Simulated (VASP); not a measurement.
# A slab model of 2 units of SrZrO3 (001), ZrO2 faces on Au(100)

How does 2 units of SrZrO3 (001), ZrO2 faces on Au(100) behave as a surface?

Program: VASP 6.6.1. Level of theory: PBE; plane waves and PAW (Au, Zr_sv, O, Sr_sv). Results are calculated unless marked as measured.

This is a report of a sequence of runs, with most program output left out.

## 1. Set-up

The cell holds 21 atoms: 8 Au, 3 Zr, 8 O and 2 Sr. Cell: a = 4.100 Å, b = 4.100 Å, c = 34.417 Å, α = 90.0°, β = 90.0°, γ = 90.0°. Vacuum lies along c.

## 2. Surface relaxation

All atoms relax at the fixed cell.

Input file INCAR:

```
SYSTEM = Sr2Zr3Au8O8
PREC = Normal
ENCUT = 400
EDIFF = 1E-05
NELM = 120
ISMEAR = -1
SIGMA = 0.1
LREAL = Auto
ALGO = Fast
GGA = PE
NBANDS = 119
LASPH = .TRUE.
LORBIT = 11
LWAVE = .FALSE.
LCHARG = .FALSE.
KPAR = 4
IBRION = 2
NSW = 40
ISIF = 2
EDIFFG = -0.03
POTIM = 0.4
MAXMIX = 40
IDIPOL = 3
LDIPOL = .TRUE.
DIPOL = 0.5 0.5 0.517
```

Input file POSCAR:

```
Sr2Zr3Au8O8
1.0
    4.1000000000      0.0000000000      0.0000000000
    0.0000000000      4.1000000000      0.0000000000
    0.0000000000      0.0000000000     34.4171054002
Au Zr O Sr
8 3 8 2
Direct
    0.0000000000      0.5000000000      0.2614978772
    0.5000000000      0.0000000000      0.2614978772
    0.0000000000      0.0000000000      0.3205393076
    0.5000000000      0.5000000000      0.3205393076
    0.0000000000      0.5000000000      0.3795807380
    0.5000000000      0.0000000000      0.3795807380
    0.0000000000      0.0000000000      0.4386221684
    0.5000000000      0.5000000000      0.4386221684
    0.5000000000      0.0000000000      0.5002485014
    0.5000000000      0.0000000000      0.6193753121
    0.5000000000      0.0000000000      0.7385021228
    0.0000000000      0.0000000000      0.5002485014
    0.5000000000      0.5000000000      0.5002485014
    0.5000000000      0.0000000000      0.5598119068
    0.0000000000      0.0000000000      0.6193753121
    0.5000000000      0.5000000000      0.6193753121
    0.5000000000      0.0000000000      0.6789387175
    0.0000000000      0.0000000000      0.7385021228
    0.5000000000      0.5000000000      0.7385021228
    0.0000000000      0.5000000000      0.5598119068
    0.0000000000      0.5000000000      0.6789387175
```

Input file KPOINTS:

```
Automatic mesh
0
Gamma
8 8 1
0 0 0
```

PAW data sets: Au, Zr_sv, O and Sr_sv (PBE family, release 64).

Started as:

```bash
mpirun -np 4 vasp_std
```

Run time: 43 min. Hardware: 4 MPI ranks of Intel Xeon 6975P-C (Granite Rapids), shared host; peak memory 2.5 GiB.

The steps of the relaxation (22 of 40):

```tsv
step	energy less that of the first step (eV)	largest force (eV/Å)
1	0.0000	2.7733
3	-0.6606	1.1907
5	-0.7762	0.9722
7	-0.8649	0.9790
8	-0.9207	0.3897
10	-0.9642	0.6438
12	-0.9902	0.6892
14	-1.0143	1.2227
16	-1.0660	0.3668
18	-1.1260	0.4006
20	-1.1496	0.2648
21	-1.1515	0.4217
23	-1.1665	0.4701
25	-1.1844	0.3327
27	-1.1967	0.2883
29	-1.1990	0.4103
31	-1.2053	0.1638
33	-1.2087	0.1125
34	-1.2097	0.2855
36	-1.2124	0.1502
38	-1.2139	0.0943
40	-1.2142	0.0406
```

The atoms that moved most (Å):

```tsv
atom	dx	dy	dz	length
Au1	0.000	0.000	-0.470	0.470
Au2	0.000	0.000	-0.468	0.468
Au3	0.000	0.000	-0.412	0.412
Au4	0.000	0.000	-0.412	0.412
Sr21	0.000	0.000	0.387	0.387
Au5	0.000	0.000	-0.344	0.344
Au6	0.000	0.000	-0.310	0.310
O13	0.000	0.000	0.298	0.298
```

Final coordinates:

```xyz
21
Lattice="4.1000 0.0000 0.0000 0.0000 4.1000 0.0000 0.0000 0.0000 34.4171" Properties=species:S:1:pos:R:3
Au    0.0000    2.0500    8.5299
Au    2.0500    0.0000    8.5315
Au    0.0000    0.0000   10.6203
Au    2.0500    2.0500   10.6203
Au    0.0000    2.0500   12.7197
Au    2.0500    0.0000   12.7537
Au    0.0000    0.0000   14.8325
Au    2.0500    2.0500   14.8325
Zr    2.0500    0.0000   17.3864
Zr    2.0500    0.0000   21.5183
Zr    2.0500    0.0000   25.6220
O     0.0000    0.0000   17.5148
O     2.0500    2.0500   17.5148
O     2.0500    0.0000   19.4179
O     0.0000    0.0000   21.5278
O     2.0500    2.0500   21.5278
O     2.0500    0.0000   23.6357
O     0.0000    0.0000   25.6317
O     2.0500    2.0500   25.6317
Sr    0.0000    2.0500   19.3830
Sr    0.0000    2.0500   23.7544
```

The run used up its steps with a largest force of 0.04 eV/Å at its last finished step, so it is continued.

## 3. Going on with the relaxation

The relaxation goes on from its last finished geometry.

Changes to INCAR since step 2:

```diff
@@ -16,3 +16,3 @@
 KPAR = 4
-IBRION = 2
+IBRION = 1
 NSW = 40
@@ -20,3 +20,3 @@
 EDIFFG = -0.03
-POTIM = 0.4
+POTIM = 0.3
 MAXMIX = 40
```

Input file POSCAR:

```
Sr2Zr3Au8O8
1.0
    4.1000000000      0.0000000000      0.0000000000
    0.0000000000      4.1000000000      0.0000000000
    0.0000000000      0.0000000000     34.4171054002
Au Zr O Sr
8 3 8 2
Direct
    0.0000000000      0.5000000000      0.2478399767
    0.5000000000      0.0000000000      0.2478867222
    0.0000000000      0.0000000000      0.3085771142
    0.5000000000      0.5000000000      0.3085771142
    0.0000000000      0.5000000000      0.3695738755
    0.5000000000      0.0000000000      0.3705612677
    0.0000000000      0.0000000000      0.4309640359
    0.5000000000      0.5000000000      0.4309640359
    0.5000000000      0.0000000000      0.5051668409
    0.5000000000      0.0000000000      0.6252199760
    0.5000000000      0.0000000000      0.7444546858
    0.0000000000      0.0000000000      0.5088968844
    0.5000000000      0.5000000000      0.5088968844
    0.5000000000      0.0000000000      0.5641923832
    0.0000000000      0.0000000000      0.6254978518
    0.5000000000      0.5000000000      0.6254978518
    0.5000000000      0.0000000000      0.6867437777
    0.0000000000      0.0000000000      0.7447378679
    0.5000000000      0.5000000000      0.7447378679
    0.0000000000      0.5000000000      0.5631790775
    0.0000000000      0.5000000000      0.6901931481
```

KPOINTS is that of step 2.

Started as:

```bash
mpirun -np 4 vasp_std
```

Elapsed: 3 min, on 4 MPI ranks; peak memory 2.3 GiB.

The run keeps the 8 symmetry operations of its start, so it cannot find a distortion of lower symmetry.

No atom moved by 0.005 Å in the relaxation.

Numbers from this step:

```
electronic cycles       : 48
electrons               : 192
free energy (TOTEN)     : -133.9443 eV
energy at zero smearing : -133.9028 eV
Fermi energy            : 1.797 eV
metallic                : yes
dipole moment           : 0, 0, -0.1249 e·Å
```

The run ended after 2 ionic steps, 0.000 eV below its first step, once the forces on the free atoms met EDIFFG = -0.03.

VASP counts the dipole in electrons times Å, so a positive number points the physical dipole along −c.

## 4. Potential and states of the slab

A static run writes the electrostatic potential without exchange and correlation (LVHAR), which is flat in the vacuum and gives the level to count from. The dipole correction cancels the field that unlike faces would set up across the vacuum.

Input file INCAR:

```
SYSTEM = Sr2Zr3Au8O8
PREC = Normal
ENCUT = 400
EDIFF = 1E-06
NELM = 120
ISMEAR = -1
SIGMA = 0.1
LREAL = Auto
ALGO = Fast
GGA = PE
NBANDS = 144
LASPH = .TRUE.
LORBIT = 11
LWAVE = .FALSE.
LCHARG = .TRUE.
IDIPOL = 3
LDIPOL = .TRUE.
DIPOL = 0.5 0.5 0.517
LVHAR = .TRUE.
LVACPOTAV = .TRUE.
LELF = .TRUE.
NEDOS = 1500
```

Input file POSCAR:

```
Sr2Zr3Au8O8
1.0
    4.1000000000      0.0000000000      0.0000000000
    0.0000000000      4.1000000000      0.0000000000
    0.0000000000      0.0000000000     34.4171054002
Au Zr O Sr
8 3 8 2
Direct
    0.0000000000      0.5000000000      0.2478354552
    0.5000000000      0.0000000000      0.2478816787
    0.0000000000      0.0000000000      0.3085663022
    0.5000000000      0.5000000000      0.3085663022
    0.0000000000      0.5000000000      0.3695865273
    0.5000000000      0.0000000000      0.3705666978
    0.0000000000      0.0000000000      0.4309404258
    0.5000000000      0.5000000000      0.4309404258
    0.5000000000      0.0000000000      0.5051447222
    0.5000000000      0.0000000000      0.6252044893
    0.5000000000      0.0000000000      0.7444167340
    0.0000000000      0.0000000000      0.5089197880
    0.5000000000      0.5000000000      0.5089197880
    0.5000000000      0.0000000000      0.5642283096
    0.0000000000      0.0000000000      0.6254935377
    0.5000000000      0.5000000000      0.6254935377
    0.5000000000      0.0000000000      0.6867765274
    0.0000000000      0.0000000000      0.7447510797
    0.5000000000      0.5000000000      0.7447510797
    0.0000000000      0.5000000000      0.5631943686
    0.0000000000      0.5000000000      0.6901814629
```

KPOINTS is that of step 3.

Started as:

```bash
mpirun -np 4 vasp_std
```

It took 9 min on 4 MPI ranks; peak memory 1 GiB.

Numbers from this step:

| Quantity | Value |
| --- | --- |
| electronic cycles | 93 |
| DOS at the Fermi level | 2.379 states/eV/cell |
| dipole moment | 0, 0, -0.1245 e·Å |
| vacuum levels | 5.526, 6.862 eV |
| work functions of the upper and lower face | 3.729, 5.066 eV |

The density of states has structure finer than the step of the table below, so its rows give means over 0.5 eV, whole bins alone (the curve runs from -12.0 to 7.95 eV). Peaks (eV: height): total -3.38: 34.2, -2.10: 34.4, 7.31: 20.3; Au s -6.49: 1.46, -5.94: 1.36, 2.47: 1.28, 5.12: 0.894; Au p 3.02: 0.69, 4.02: 0.697, 5.12: 0.877, 7.50: 1.06; Au d -4.02: 18.9, -3.29: 17.3, -2.37: 18.7; Zr p -3.56: 0.377, -2.10: 0.233, 3.66: 0.0557.

Means over bins of 0.091 eV. Table of density of states by energy, zero at the Fermi level; means over each step; 7 of 8 lines; values in states/eV/cell:

```tsv
energy (eV)	total	Au s	Au p	Au d	Zr p	Zr d	O p
-10.0	0	0	0	0	0	0	0
-9.5	0.00352	0.00196	1.4e-5	0	0	0	0
-9.0	0.186	0.104	0.00332	6.4e-4	5.2e-5	6.3e-5	9.7e-5
-8.5	0.547	0.299	0.0153	0.00552	1.6e-4	2.3e-4	4.1e-4
-8.0	0.682	0.353	0.0283	0.0205	1.8e-4	4.0e-4	7.0e-4
-7.5	1.25	0.586	0.0689	0.0971	5.2e-4	0.00126	0.00251
-7.0	2.17	0.806	0.106	0.494	8.5e-4	0.00297	0.00640
-6.5	6.11	1.29	0.200	2.98	0.00114	0.00826	0.0179
-6.0	12.5	1.29	0.300	8.25	0.00188	0.0276	0.0688
-5.5	14.5	0.790	0.360	9.58	0.00500	0.289	0.710
-5.0	23.2	0.270	0.426	11.8	0.0565	1.67	4.27
-4.5	29.6	0.296	0.453	14.4	0.112	1.94	6.14
-4.0	31.3	0.294	0.544	17.6	0.154	1.18	5.35
-3.5	32.6	0.238	0.403	15.5	0.338	1.48	7.97
-3.0	27.0	0.225	0.329	15.8	0.173	0.682	5.14
-2.5	31.6	0.229	0.284	18.1	0.190	0.386	7.14
-2.0	32.6	0.243	0.202	16.7	0.217	0.297	9.59
-1.5	16.8	0.273	0.161	5.80	0.146	0.108	7.06
-1.0	5.28	0.337	0.231	1.63	0.0219	0.0170	1.87
-0.5	2.77	0.435	0.269	1.08	0.00283	0.00977	0.305
0.0	2.59	0.452	0.348	0.945	0.00320	0.0117	0.112
0.5	2.54	0.423	0.425	0.755	0.00440	0.0187	0.102
1.0	2.75	0.546	0.474	0.724	0.00353	0.0361	0.0835
1.5	2.86	0.585	0.477	0.695	0.00538	0.0835	0.0852
2.0	3.05	0.527	0.446	0.549	0.00654	0.396	0.0935
2.5	6.79	1.12	0.563	0.883	0.0162	1.68	0.235
3.0	7.94	0.667	0.649	0.627	0.0317	2.59	0.370
3.5	7.99	0.476	0.459	0.423	0.0491	3.01	0.525
4.0	10.3	0.439	0.624	0.478	0.0508	4.10	0.831
4.5	12.7	0.579	0.605	0.493	0.0337	5.11	1.20
5.0	13.1	0.796	0.787	0.527	0.0315	3.75	0.981
5.5	12.7	0.687	0.753	0.478	0.0350	2.17	0.755
6.0	13.5	0.484	0.696	0.366	0.0321	1.69	0.982
6.5	15.9	0.598	0.747	0.368	0.0335	1.92	1.10
7.0	18.0	0.538	0.904	0.418	0.0347	1.92	1.01
7.5	17.5	0.499	1.01	0.482	0.0301	1.95	0.957
```

The planar average of the electrostatic potential oscillates, so the rows of the table below give means over windows of 2.2 Å about each position, cut where the curve ends. Its maxima inside the range that stand out by 2 % of the span (Å: eV): 3.8: 5.07, 9.5: -0.714, 11.7: -0.497, 13.8: -0.728, 16.2: 1.72, 18.5: -0.749, 20.4: -0.0565, 22.6: 0.428, 24.6: -1.38. Its minima: 8.5: -15.6, 10.7: -16.0, 12.7: -16.0, 14.9: -15.8, 17.5: -14.3, 19.4: -6.22, 21.5: -14.3, 23.7: -6.28, 25.6: -14.1.

Zero at the Fermi level. Planar average of the electrostatic potential against height; means over each step:

```tsv
height (Å)	planar average of the electrostatic potential (eV)
1.10	4.75
3.30	5.07
5.50	5.03
7.70	-3.98
9.90	-9.02
12.10	-8.87
14.30	-8.79
16.50	-4.36
18.70	-4.86
20.90	-6.23
23.10	-3.08
25.30	-6.75
27.50	3.14
29.70	3.73
31.90	3.73
34.10	3.73
```

Density of states in the PAW spheres, an atom over height of the layer and energy from the Fermi level.

Ten even steps from '_' (0.00 states/eV) to '@' (3.10 states/eV), each cell a mean:
```
________________________
________________________
________________________
________________________
..__..__..__..__..____..
------::--__--..::::__::
####****++__--..----__--
@@##******__::..::..__--
@@++**++##__::....____..
%%++++**##..::..::::__::
##==++++##..::::::==__::
##**####%%..::....==__..
++######**..::..::--__::
==**++++**::::..::==__..
--++====++::::__....____
--++======______________
::++++**--______________
..--====..______________
__....::________________
________________________
________________________
________________________
```
Columns: height of the layer (Å) from 8.5 to 25.6 (not evenly spaced); rows upwards: energy from the Fermi level (eV) from -7.9 to 0.5.

Valence density in the ca plane at fractional y = 0.000, with atoms of Au and Zr and O within 0.2 Å of it. It is the smooth field of the valence electrons, not physical close to the nuclei.

Ten even steps from '0' (0.0 e/Å³) to '9' (7.3 e/Å³), each cell a mean:
```
00001244310015741000000157410000001475100000
00000122100001210000000012100000000121000000
00000000000001100000000001000000000010000000
22210000000013310012100123200012100232000000
45310000000036631147510256410267312565200000
45420000000147741159621267520289412576200000
34310000000024420024310145310134201354100000
11100000000001100000000011100000000111000000
00000011100001100000000011000000000011000000
00000233210003420000000134200000000243000000
00001355310016951000000169510000001596100000
```
Columns run along c (16.0 Å, from fractional 0.36 to 0.83 of the cell), rows up along a (4.1 Å). Atoms in or near the plane, at fractional coordinates: Au at (0.37, 0.50), Au at (0.43, 0.00), Zr at (0.51, 0.50), Zr at (0.63, 0.50), Zr at (0.74, 0.50), O at (0.51, 0.00), O at (0.56, 0.50), O at (0.63, 0.00), O at (0.69, 0.50), O at (0.74, 0.00).

ELF in the ca plane at fractional y = 0.000, with atoms of Au and Zr and O within 0.2 Å of it. It is the smooth field of the valence electrons, not physical close to the nuclei.

Ten even steps from '0' (0.00) to '9' (0.82), each cell a mean:
```
11124200032279899510004898996100027988986500
22223322342257886211101588863112113788864350
33332334432113431146641134321257521233211120
22233222221158862389982378841599951688630010
00023211211499995598893699983797973999972010
00023211111599996596794699983795874999982000
10133222221279994499993499962699962899851020
33332233331124531268861135421388731355310010
23222333442135654113411356541124312456532210
11123310132279998400003799995100016999985500
11124200032288579520006995797200037966986200
```
Columns run along c (16.0 Å, from fractional 0.36 to 0.83 of the cell), rows up along a (4.1 Å). Atoms in or near the plane, at fractional coordinates: Au at (0.37, 0.50), Au at (0.43, 0.00), Zr at (0.51, 0.50), Zr at (0.63, 0.50), Zr at (0.74, 0.50), O at (0.51, 0.00), O at (0.56, 0.50), O at (0.63, 0.00), O at (0.69, 0.50), O at (0.74, 0.00).

Electrostatic potential energy in the ca plane at fractional y = 0.000, with atoms of Au and Zr and O within 0.2 Å of it. With pseudopotentials it is smooth inside the atoms' cores, unlike the true potential.

Values in eV, 6 rows by 16 columns, each cell a mean:
```
  4  -7 -50 -14  -4 -22   5   5  -4 -21   5   5  -2 -23   5   6
-16  -1  -6   1 -11 -16   3   4  -7 -17   2   3  -6 -19   1   5
-59 -15   5   2 -42 -53 -19 -27 -35 -56 -14 -35 -31 -58 -10   4
-51 -11   4   2 -35 -46 -12 -18 -29 -49  -8 -23 -25 -52  -7   4
 -5   0 -17  -2  -4  -8   4   5  -2  -8   4   5  -1  -9   3   5
  5 -10 -58 -18  -8 -31   5   5  -8 -30   5   5  -5 -33   5   6
```
Columns run along c (16.0 Å, from fractional 0.36 to 0.83 of the cell; values clipped at the 3rd and 97th percentile), rows up along a (4.1 Å). Atoms in or near the plane, at fractional coordinates: Au at (0.37, 0.50), Au at (0.43, 0.00), Zr at (0.51, 0.50), Zr at (0.63, 0.50), Zr at (0.74, 0.50), O at (0.51, 0.00), O at (0.56, 0.50), O at (0.63, 0.00), O at (0.69, 0.50), O at (0.74, 0.00).

The map of layer states is cut here 0.5 eV above the Fermi level, so it leaves out the states above that.

The vacuum level lies 3.73 eV above the Fermi level at the upper face; the two faces differ by 1.34 eV, the step that the slab's dipole of -0.124 e·Å makes.

VASP counts the dipole in electrons times Å, so a positive number points the physical dipole along −c.

The program found no field-free point at its default tolerance, and its printed vacuum level lies off the flat part of the planar average, by -0.02 eV at the upper face; the levels here are read from the flat part.

On this mesh the fine structure of the density of states is sampling noise, and high empty states may be cut by the number of bands.

## 5. The slab in a field, field -0.1

A field across the slab, with the atoms held, gives the electronic response: the dipole changes linearly with the field, and the energy has a linear term from the slab's own dipole and a quadratic one from its polarisability.

Input file INCAR:

```
SYSTEM = Sr2Zr3Au8O8
PREC = Normal
ENCUT = 400
EDIFF = 1E-06
NELM = 120
ISMEAR = -1
SIGMA = 0.1
LREAL = Auto
ALGO = Fast
GGA = PE
NBANDS = 119
LASPH = .TRUE.
LORBIT = 11
LWAVE = .FALSE.
LCHARG = .FALSE.
KPAR = 4
IDIPOL = 3
LDIPOL = .TRUE.
DIPOL = 0.5 0.5 0.517
EFIELD = -0.1
LVHAR = .TRUE.
```

POSCAR is that of step 4.

KPOINTS is that of step 4.

Started as:

```bash
mpirun -np 4 vasp_std
```

Wall time 4.8 min (4 MPI ranks); peak memory 2.2 GiB.

This step gave:

```yaml
electronic_cycles: 57
free_energy_toten: -133.9650 eV
energy_at_zero_smearing: -133.9233 eV
fermi_energy: 1.682 eV
dipole_moment: 0, 0, -0.2894 e·Å
```

(Continued in part 2 of 2.)

[Lines on the potential files, build, host, timing and source positions are cut from VASP's logs without a mark.]

[Logs are printed without paths, hosts, clocks, repeated set-up lines and the standing remarks that a program may print on its own settings, such as how far it seeks lower states.]

[Hosts, paths, dates, database ids (printed as entryN), source tags and the programs' standing remarks are cut or masked in the printed files.]

[Runs that stopped without an error message from VASP are left out.]

[In band tables of VASP the shares of atoms and orbitals are scaled to a sum of 1 inside the atoms' spheres.]
